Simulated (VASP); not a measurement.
These are PBE GGA, VASP's PBE PAW potentials (set 64) (plane waves; VASP 6.6.1) values and carry that method's errors.

A VASP calculation is set up with these files.

KPOINTS:
```
kpoints
0
gamma
 8 8 1
0 0 0
```

File POSCAR:
```
Pt(210) slab
1.0
  4.8582241948   0.0000000000   0.0000000000
  3.2388164672   3.6211063951   0.0000000000
  0.0000000000   0.0000000000  25.8226242906
Pt
12
Cart
  2.8339642317   1.2673872383   8.0328761417
  5.2630764303   2.3537191568   8.9198832861
  7.6921886289   3.4400510753   9.8068646078
  2.0242601655   0.9052765988  10.6938459296
  4.4533723641   1.9916085173  11.5808272514
  6.8824845627   3.0779404358  12.4678085731
  1.2145560993   0.5431659593  13.3548157175
  3.6436682979   1.6294978778  14.2417970392
  6.0727804965   2.7158297963  15.1287783610
  0.4048520331   0.1810553198  16.0157596828
  2.8339642317   1.2673872383  16.9027410045
  5.2630764303   2.3537191568  17.7897481489
```

INCAR:
```
! general
SYSTEM =Pt(210) slab
PREC   =Normal
ENCUT  =400
LREAL  =.FALSE.
LASPH  =.TRUE.   ! aspherical one-centre terms

! electronic loop
EDIFF  =1E-5
NELM   =100
NELMIN =4
ALGO   =Normal   ! blocked Davidson
LMAXMIX=6   ! l cut-off of mixed one-centre charges

! smearing
ISMEAR =1
SIGMA  =0.1

! functional
GGA    =PE   ! PBE

! ions
IBRION =2   ! conjugate gradients
NSW    =50   ! most ionic steps
ISIF   =2
EDIFFG =-0.03   ! ionic stop

! output
LWAVE  =.TRUE.
LCHARG =.FALSE.

! other
LDIPOL =.TRUE.
IDIPOL =3
DIPOL  =0.5 0.5 0.5
```

POTCAR, in this order: Pt (PBE.64 set). Program: vasp_std.

Output

File OSZICAR:
```
...
DAV:   3    -0.688774548326E+02    0.38409E+00   -0.97890E-01  3328   0.492E+00    0.185E+00
DAV:   4    -0.688634480817E+02    0.14007E-01   -0.20368E-01  3336   0.236E+00    0.188E+00
DAV:   5    -0.688430152102E+02    0.20433E-01   -0.68907E-02  3424   0.113E+00    0.704E-01
DAV:   6    -0.688422997014E+02    0.71551E-03   -0.23686E-02  3336   0.814E-01    0.526E-01
DAV:   7    -0.688417070372E+02    0.59266E-03   -0.68194E-03  3296   0.486E-01    0.308E-01
DAV:   8    -0.688409487176E+02    0.75832E-03   -0.27664E-03  3200   0.273E-01    0.177E-01
DAV:   9    -0.688407909897E+02    0.15773E-03   -0.58494E-04  3328   0.110E-01    0.139E-01
DAV:  10    -0.688407327937E+02    0.58196E-04   -0.17819E-04  3456   0.637E-02    0.941E-02
DAV:  11    -0.688407164521E+02    0.16342E-04   -0.50578E-05  2248   0.370E-02    0.579E-02
DAV:  12    -0.688407118971E+02    0.45550E-05   -0.25636E-05  1904   0.251E-02
   2 F= -.68840712E+02 E0= -.68839745E+02  d E =-.244583E+00
       N       E                     dE             d eps       ncg     rms          rms(c)
DAV:   1    -0.688430613876E+02   -0.23449E-02   -0.10559E+02  3024   0.305E+01    0.225E+00
DAV:   2    -0.693362243454E+02   -0.49316E+00   -0.34669E+00  3312   0.793E+00    0.692E+00
DAV:   3    -0.689824801821E+02    0.35374E+00   -0.94095E-01  3312   0.496E+00    0.194E+00
DAV:   4    -0.689777979233E+02    0.46823E-02   -0.27814E-01  3336   0.271E+00    0.233E+00
DAV:   5    -0.689467091577E+02    0.31089E-01   -0.11207E-01  3400   0.148E+00    0.817E-01
DAV:   6    -0.689452781487E+02    0.14310E-02   -0.32369E-02  3336   0.980E-01    0.606E-01
DAV:   7    -0.689446880081E+02    0.59014E-03   -0.77676E-03  3296   0.494E-01    0.338E-01
DAV:   8    -0.689437981902E+02    0.88982E-03   -0.32065E-03  3184   0.277E-01    0.210E-01
DAV:   9    -0.689435909701E+02    0.20722E-03   -0.82155E-04  3344   0.122E-01    0.154E-01
DAV:  10    -0.689435343335E+02    0.56637E-04   -0.17283E-04  3504   0.676E-02    0.115E-01
DAV:  11    -0.689435066264E+02    0.27707E-04   -0.10434E-04  2736   0.458E-02    0.615E-02
DAV:  12    -0.689435043259E+02    0.23005E-05   -0.26852E-05  1864   0.286E-02
   3 F= -.68943504E+02 E0= -.68942866E+02  d E =-.347375E+00
       N       E                     dE             d eps       ncg     rms          rms(c)
DAV:   1    -0.689633800269E+02   -0.19873E-01   -0.25927E+01  3024   0.156E+01    0.576E-01
DAV:   2    -0.689969505397E+02   -0.33571E-01   -0.34510E-01  3256   0.245E+00    0.561E-01
DAV:   3    -0.689945976812E+02    0.23529E-02   -0.26516E-02  3456   0.815E-01    0.407E-01
DAV:   4    -0.689939098870E+02    0.68779E-03   -0.76162E-03  3544   0.418E-01    0.404E-01
DAV:   5    -0.689933543631E+02    0.55552E-03   -0.10265E-02  3408   0.448E-01    0.345E-01
DAV:   6    -0.689926833615E+02    0.67100E-03   -0.72422E-03  3232   0.350E-01    0.166E-01
DAV:   7    -0.689924740871E+02    0.20927E-03   -0.10731E-03  3288   0.188E-01    0.684E-02
DAV:   8    -0.689923993990E+02    0.74688E-04   -0.27206E-04  3248   0.761E-02    0.285E-02
DAV:   9    -0.689923884465E+02    0.10953E-04   -0.41527E-05  2496   0.321E-02    0.158E-02
DAV:  10    -0.689923878515E+02    0.59499E-06   -0.14035E-05  1728   0.176E-02
   4 F= -.68992388E+02 E0= -.68991295E+02  d E =-.488835E-01
       N       E                     dE             d eps       ncg     rms          rms(c)
DAV:   1    -0.689880494313E+02    0.43390E-02   -0.14887E+01  3024   0.118E+01    0.429E-01
DAV:   2    -0.690071842673E+02   -0.19135E-01   -0.19614E-01  3264   0.184E+00    0.394E-01
DAV:   3    -0.690063027890E+02    0.88148E-03   -0.15584E-02  3488   0.609E-01    0.370E-01
DAV:   4    -0.690057258987E+02    0.57689E-03   -0.57736E-03  3448   0.356E-01    0.311E-01
DAV:   5    -0.690051117651E+02    0.61413E-03   -0.44384E-03  3368   0.297E-01    0.206E-01
DAV:   6    -0.690049074634E+02    0.20430E-03   -0.32428E-03  3208   0.225E-01    0.112E-01
DAV:   7    -0.690048058659E+02    0.10160E-03   -0.51015E-04  3280   0.132E-01    0.446E-02
DAV:   8    -0.690047697479E+02    0.36118E-04   -0.12288E-04  3168   0.482E-02    0.222E-02
DAV:   9    -0.690047646629E+02    0.50849E-05   -0.19671E-05  1840   0.234E-02
   5 F= -.69004765E+02 E0= -.69003417E+02  d E =-.612603E-01
       N       E                     dE             d eps       ncg     rms          rms(c)
DAV:   1    -0.690052705661E+02   -0.50082E-03   -0.57853E+00  3024   0.735E+00    0.298E-01
DAV:   2    -0.690131874965E+02   -0.79169E-02   -0.82297E-02  3224   0.118E+00    0.426E-01
DAV:   3    -0.690127414062E+02    0.44609E-03   -0.10382E-02  3456   0.469E-01    0.294E-01
DAV:   4    -0.690126130643E+02    0.12834E-03   -0.77013E-03  3456   0.406E-01    0.325E-01
DAV:   5    -0.690118202681E+02    0.79280E-03   -0.24575E-03  3440   0.243E-01    0.114E-01
DAV:   6    -0.690118256059E+02   -0.53379E-05   -0.11010E-03  3312   0.136E-01    0.863E-02
DAV:   7    -0.690117757286E+02    0.49877E-04   -0.22997E-04  3224   0.883E-02    0.378E-02
DAV:   8    -0.690117569793E+02    0.18749E-04   -0.86510E-05  2912   0.406E-02    0.278E-02
DAV:   9    -0.690117514820E+02    0.54973E-05   -0.20616E-05  1712   0.194E-02
   6 F= -.69011751E+02 E0= -.69010253E+02  d E =-.698682E-02
       N       E                     dE             d eps       ncg     rms          rms(c)
DAV:   1    -0.690117635096E+02   -0.65303E-05   -0.23439E-02  3024   0.467E-01    0.206E-02
DAV:   2    -0.690117957700E+02   -0.32260E-04   -0.33963E-04  3248   0.754E-02    0.219E-02
DAV:   3    -0.690117936882E+02    0.20818E-05   -0.26359E-05  1760   0.263E-02    0.129E-02
DAV:   4    -0.690117967377E+02   -0.30494E-05   -0.28016E-05  1864   0.236E-02
   7 F= -.69011797E+02 E0= -.69010280E+02  d E =-.703207E-02
       N       E                     dE             d eps       ncg     rms          rms(c)
DAV:   1    -0.690120674647E+02   -0.27378E-03   -0.85781E-01  3024   0.284E+00    0.129E-01
DAV:   2    -0.690132377953E+02   -0.11703E-02   -0.11478E-02  3248   0.446E-01    0.196E-01
DAV:   3    -0.690130977870E+02    0.14001E-03   -0.11341E-03  3488   0.154E-01    0.802E-02
DAV:   4    -0.690132190805E+02   -0.12129E-03   -0.12221E-03  3368   0.163E-01    0.180E-01
DAV:   5    -0.690130092397E+02    0.20984E-03   -0.52892E-04  3336   0.115E-01    0.624E-02
DAV:   6    -0.690130065538E+02    0.26859E-05   -0.21973E-04  3352   0.598E-02    0.316E-02
DAV:   7    -0.690129990487E+02    0.75052E-05   -0.25219E-05  1752   0.293E-02
   8 F= -.69012999E+02 E0= -.69011528E+02  d E =-.120231E-02
       N       E                     dE             d eps       ncg     rms          rms(c)
DAV:   1    -0.690128876675E+02    0.11889E-03   -0.20932E-01  3024   0.140E+00    0.695E-02
DAV:   2    -0.690131548173E+02   -0.26715E-03   -0.27907E-03  3240   0.217E-01    0.629E-02
DAV:   3    -0.690131504929E+02    0.43243E-05   -0.27864E-04  3472   0.803E-02    0.471E-02
DAV:   4    -0.690131901548E+02   -0.39662E-04   -0.44655E-04  3272   0.949E-02    0.985E-02
DAV:   5    -0.690131309535E+02    0.59201E-04   -0.14167E-04  2216   0.569E-02    0.302E-02
DAV:   6    -0.690131302731E+02    0.68043E-06   -0.50153E-05  1952   0.304E-02
   9 F= -.69013130E+02 E0= -.69011682E+02  d E =-.133354E-02
       N       E                     dE             d eps       ncg     rms          rms(c)
DAV:   1    -0.690131964867E+02   -0.65533E-04   -0.42776E-01  3024   0.197E+00    0.105E-01
DAV:   2    -0.690138717259E+02   -0.67524E-03   -0.60408E-03  3208   0.326E-01    0.142E-01
DAV:   3    -0.690138904025E+02   -0.18677E-04   -0.23530E-03  3288   0.226E-01    0.182E-01
DAV:   4    -0.690136997342E+02    0.19067E-03   -0.49111E-04  3376   0.105E-01    0.681E-02
DAV:   5    -0.690136664476E+02    0.33287E-04   -0.16118E-04  3296   0.681E-02    0.298E-02
DAV:   6    -0.690136741563E+02   -0.77087E-05   -0.67320E-05  2544   0.384E-02
  10 F= -.69013674E+02 E0= -.69012175E+02  d E =-.543883E-03
```

### OUTCAR
```
------------------------ aborting loop because EDIFF is reached ----------------------------------------
  FORCE on cell =-STRESS in cart. coord.  units (eV):
  Direction    XX          YY          ZZ          XY          YZ          ZX
  --------------------------------------------------------------------------------------
  Total       -7.8856405     -4.7628872     -0.6883127     -1.7456722     -0.0724426     -0.1619838
  in kB      -27.8117517    -16.7981582     -2.4276000     -6.1567860     -0.2554966     -0.5712984
  external PRESSURE =     -15.6791700 kB  Pullay stress =       0.0000000 kB
  volume of cell :      454.28
      direct lattice vectors                 reciprocal lattice vectors
     4.858224195  0.000000000  0.000000000     0.205836528 -0.184105813  0.000000000
     3.238816467  3.621106395  0.000000000     0.000000000  0.276158690  0.000000000
     0.000000000  0.000000000 25.822624291     0.000000000  0.000000000  0.038725731
 POSITION                                       TOTAL-FORCE (eV/Angst)
 -----------------------------------------------------------------------------------
      2.80169      1.25296      8.23013         0.019623      0.008776      0.014288
      5.27594      2.35947      8.85309        -0.004577     -0.002047      0.029278
      7.75858      3.46974      9.72433        -0.004963     -0.002220      0.009744
      2.01268      0.90010     10.74001         0.014140      0.006324      0.008966
      4.43117      1.98168     11.56287        -0.002758     -0.001233      0.002312
      6.88131      3.07741     12.47798         0.010814      0.004836      0.001198
      1.21573      0.54369     13.34465        -0.010814     -0.004836     -0.001198
      3.66587      1.63943     14.25976         0.002758      0.001233     -0.002312
      6.08436      2.72101     15.08262        -0.014140     -0.006324     -0.008966
      0.33846      0.15136     16.09830         0.004963      0.002220     -0.009744
      2.82110      1.26163     16.96954         0.004577      0.002047     -0.029278
      5.29535      2.36815     17.59249        -0.019623     -0.008776     -0.014288
 -----------------------------------------------------------------------------------
    total drift:                                0.000000     -0.000000      0.000000
  FREE ENERGIE OF THE ION-ELECTRON SYSTEM (eV)
  ---------------------------------------------------
  free  energy   TOTEN  =       -69.0136741563 eV

  energy  without entropy=      -69.0091779359  energy(sigma->0) =      -69.01217542

 reached required accuracy - stopping structural energy minimisation
```
(Selected blocks of OUTCAR.)

File CONTCAR:
```
Pt(210) slab
   1.00000000000000
     4.8582241948000000    0.0000000000000000    0.0000000000000000
     3.2388164671999999    3.6211063951000000    0.0000000000000000
     0.0000000000000000    0.0000000000000000   25.8226242906000003
  Pt
    12
Direct
     0.3460145513795692    0.3460145513795692    0.3187178548467502
     0.6515888221830257    0.6515888221830257    0.3428423482878240
     0.9581997061652442    0.9581997061652442    0.3765817044484925
     0.2485694601966650    0.2485694601966650    0.4159145694588342
     0.5472579095377927    0.5472579095377927    0.4477803987457500
     0.8498548389367958    0.8498548389367958    0.4832187579094500
     0.1501451610632043    0.1501451610632043    0.5167812420905500
     0.4527420904622070    0.4527420904622070    0.5522196012542500
     0.7514305398033350    0.7514305398033350    0.5840854305411658
     0.0418002938347559    0.0418002938347559    0.6234182955515075
     0.3484111778169742    0.3484111778169742    0.6571576517121760
     0.6539854486204308    0.6539854486204308    0.6812821451532496
```

The cell is a thin slab with vacuum, built from Pt (fcc): (210) face.
